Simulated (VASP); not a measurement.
Data:

```yaml
crystal:
  lattice:
    - [4.91243, 0.00000, 0.00000]
    - [-1.63748, 4.63148, 0.00000]
    - [0.00000, 0.00000, 27.09238]
  atoms:
    - { symbol: Rb, position: [0.50000, 0.50000, 0.35195] }
    - { symbol: Rb, position: [0.00000, 0.00000, 0.50000] }
    - { symbol: Rb, position: [0.50000, 0.50000, 0.64805] }
```

The numbers are results of PBE GGA, VASP's PBE PAW potentials (set 64) (plane waves; VASP), not measurements. Run with PREC = Normal, 400 eV cut-off, 6×6×1 Γ-centred mesh, first-order Methfessel-Paxton smearing of 0.10 eV, potentials Rb_sv.

Q: What does the run give for the energy per atom (σ→0), band gap (on the k-mesh) with the smallest direct gap where there is one?

A: 
| Item | Value |
|---|---|
| band gap (on the k-mesh) | none (metal, semimetal or under 0.01 eV) |
| energy per atom (σ→0) | -0.858 eV/atom |

Only differences to runs with the same potentials and settings are physical.

The cell is a thin slab with vacuum, built from Rb (bcc): (110) face.
